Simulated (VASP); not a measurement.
## SnPbO$_{3}$ in VASP 6.6.1, single-point calculation

INCAR

```
ENCUT = 800
EDIFF = 1E-7
SIGMA = 0.02
IBRION = -1
ISMEAR = -1
NSW = 0
LREAL = .FALSE.
ISIF = 2
GGA = PS
PREC = Accurate
LCHARG = .FALSE.
LWAVE = .FALSE.
NBANDS = 31
ISYM = -1
NELM = 120
LASPH = .TRUE.
```

KPOINTS

```
KPOINTS created by Atomic Simulation Environment
0
Gamma
4 4 4
0 0 0
```

POSCAR

```
Pb Sn O
 1.0000000000000000
     4.1978270017000003    0.0000000000000000    0.0000000000000000
     0.0000000000000000    4.1978270017000003    0.0000000000000000
     0.0000000000000000    0.0000000000000000    4.0006448864999999
 Pb  Sn  O
   1   1   3
Cartesian
  0.0000000000000000  0.0000000000000000  0.0000000000000000
  2.0989135008500002  2.0989135008500002  2.0003224432500000
  2.0989135008500002  2.0989135008500002  0.0000000000000000
  2.0989135008500002  0.0000000000000000  2.0003224432500000
  0.0000000000000000  2.0989135008500002  2.0003224432500000
```

The recommended PBE PAW datasets give the neutral cell 46 valence electrons.

Command

```
mpirun -np 1 vasp_std
```

OSZICAR

```
N       E                     dE             d eps       ncg     rms          rms(c)
DAV:   1     0.660156620768E+03    0.66016E+03   -0.29136E+04  4094   0.277E+03
DAV:   2     0.714535007959E+02   -0.58870E+03   -0.55456E+03  4069   0.694E+02
DAV:   3    -0.300160448539E+02   -0.10147E+03   -0.97876E+02  4794   0.240E+02
DAV:   4    -0.356917914892E+02   -0.56757E+01   -0.56427E+01  4557   0.579E+01
DAV:   5    -0.358795155405E+02   -0.18772E+00   -0.18767E+00  5086   0.115E+01    0.133E+01
DAV:   6    -0.308698270807E+02    0.50097E+01   -0.17101E+01  5650   0.521E+01    0.529E+00
DAV:   7    -0.308851058238E+02   -0.15279E-01   -0.19323E+00  4256   0.827E+00    0.287E+00
DAV:   8    -0.308239785516E+02    0.61127E-01   -0.27149E-01  5011   0.408E+00    0.713E-01
DAV:   9    -0.308105952279E+02    0.13383E-01   -0.31536E-02  6225   0.216E+00    0.198E-01
DAV:  10    -0.308110037344E+02   -0.40851E-03   -0.97161E-03  4827   0.662E-01    0.103E-01
DAV:  11    -0.308112100049E+02   -0.20627E-03   -0.14496E-03  5567   0.588E-01    0.624E-02
DAV:  12    -0.308111169091E+02    0.93096E-04   -0.25710E-04  6183   0.213E-01    0.195E-02
DAV:  13    -0.308111140056E+02    0.29035E-05   -0.69787E-05  5901   0.867E-02    0.710E-03
DAV:  14    -0.308111140306E+02   -0.24992E-07   -0.62536E-06  5269   0.151E-02    0.441E-03
DAV:  15    -0.308111137695E+02    0.26104E-06   -0.19077E-07  3590   0.387E-03    0.276E-03
DAV:  16    -0.308111134690E+02    0.30057E-06   -0.21553E-07  3699   0.476E-03    0.583E-04
DAV:  17    -0.308111134435E+02    0.25514E-07   -0.55591E-08  2588   0.232E-03
   1 F= -.30811113E+02 E0= -.30811113E+02  d E =-.222161E-10
```

From OUTCAR

```
k-points           NKPTS =     64   k-points in BZ     NKDIM =     64   number of bands    NBANDS=     31

   NELECT =      46.0000    total number of electrons

   dimension x,y,z NGX =    40 NGY =   40 NGZ =   40
   dimension x,y,z NGXF=    80 NGYF=   80 NGZF=   80

  energy-cutoff  :      800.00
  volume of cell :       70.50
      direct lattice vectors                 reciprocal lattice vectors
     4.197827002  0.000000000  0.000000000     0.238218488  0.000000000  0.000000000
     0.000000000  4.197827002  0.000000000     0.000000000  0.238218488  0.000000000
     0.000000000  0.000000000  4.000644886     0.000000000  0.000000000  0.249959701

 k-points in reciprocal lattice and weights: KPOINTS created by Atomic Simulation Env
   0.00000000  0.00000000  0.00000000       0.016
   0.25000000  0.00000000  0.00000000       0.016
   0.50000000  0.00000000  0.00000000       0.016
  -0.25000000  0.00000000  0.00000000       0.016
   0.00000000  0.25000000  0.00000000       0.016
   0.25000000  0.25000000  0.00000000       0.016
   0.50000000  0.25000000  0.00000000       0.016
  -0.25000000  0.25000000  0.00000000       0.016
   ...

 E-fermi :   6.2310

 k-point     1 :       0.0000    0.0000    0.0000
  band No.  band energies     occupation
      1     -15.0028      2.00000
      2     -14.7201      2.00000
      3     -14.0343      2.00000
      4     -14.0046      2.00000
      5     -14.0046      2.00000
      6     -12.2159      2.00000
      7      -9.8652      2.00000
      8      -9.8039      2.00000
      9      -9.6726      2.00000
     10      -9.6564      2.00000
     11      -9.6564      2.00000
     12      -8.9059      2.00000
     13      -8.7987      2.00000
     14      -0.2965      2.00000
     15       0.4884      2.00000
     16       0.6426      2.00000
     17       0.6426      2.00000
     18       4.4061      2.00000
     19       4.4626      2.00000
     20       4.4626      2.00000
     21       4.6669      2.00000
     22       4.6669      2.00000
     23       4.8258      2.00000
     24       6.6487      0.00000
     25      12.3130      0.00000
     26      12.3130      0.00000
     27      12.6775      0.00000
     28      15.1049      0.00000
     29      15.2808      0.00000
     30      17.4871      0.00000
     31      18.2158      0.00000

 k-point     2 :       0.2500    0.0000    0.0000
  band No.  band energies     occupation
      1     -14.9864      2.00000
      2     -14.6181      2.00000
      3     -14.0408      2.00000
      4     -14.0111      2.00000
      5     -14.0041      2.00000
      6     -11.9398      2.00000
      7     -10.0111      2.00000
      8      -9.7711      2.00000
      9      -9.6859      2.00000
     10      -9.6696      2.00000
     11      -9.6566      2.00000
     12      -9.3558      2.00000
     13      -8.8799      2.00000
     14      -0.8886      2.00000
     15       0.6776      2.00000
     16       0.8943      2.00000
     17       1.2197      2.00000
     18       4.2496      2.00000
     19       4.3411      2.00000
     20       4.4014      2.00000
     21       4.6335      2.00000
     22       4.6979      2.00000
     23       4.8134      2.00000
     24       8.3240      0.00000
     25      10.3811      0.00000
     26      11.8018      0.00000
     27      12.1409      0.00000
     28      15.8789      0.00000
     29      16.9877      0.00000
     30      17.0889      0.00000
     31      17.4847      0.00000

 ...

  Total       -3.6648737     -3.6649083      0.0583802     -0.0000012     -0.0000010     -0.0000008
  in kB      -83.2895495    -83.2903364      1.3267754     -0.0000262     -0.0000236     -0.0000190
  external PRESSURE =     -55.0843702 kB  Pullay stress =       0.0000000 kB

 POSITION                                       TOTAL-FORCE (eV/Angst)
 -----------------------------------------------------------------------------------
      0.00000      0.00000      0.00000        -0.000000     -0.000001     -0.000000
      2.09891      2.09891      2.00032        -0.000000      0.000000      0.000000
      2.09891      2.09891      0.00000         0.000001      0.000001     -0.000000
      2.09891      0.00000      2.00032        -0.000000     -0.000001     -0.000000
      0.00000      2.09891      2.00032        -0.000000      0.000001      0.000000
 -----------------------------------------------------------------------------------
    total drift:                                0.000000      0.000000     -0.000001

  FREE ENERGIE OF THE ION-ELECTRON SYSTEM (eV)
  ---------------------------------------------------
  free  energy   TOTEN  =       -30.8111134435 eV

  energy  without entropy=      -30.8111134434  energy(sigma->0) =      -30.81111344
```

It converged. Results: gap between bands v and c on the k mesh 0.86 eV; least direct gap on the k mesh 1.82 eV; pressure -5.5 GPa. Band v is the last that the valence electrons fill when counted band by band, and c is the next.

On sound settings PBE gives a gap of 0.95 eV on its mesh and a pressure of 0.0 GPa for the intended cell.

The run took about 4.3 min on one core of a shared host (Intel Xeon Platinum 8488C) and held 0.41 GiB at most.
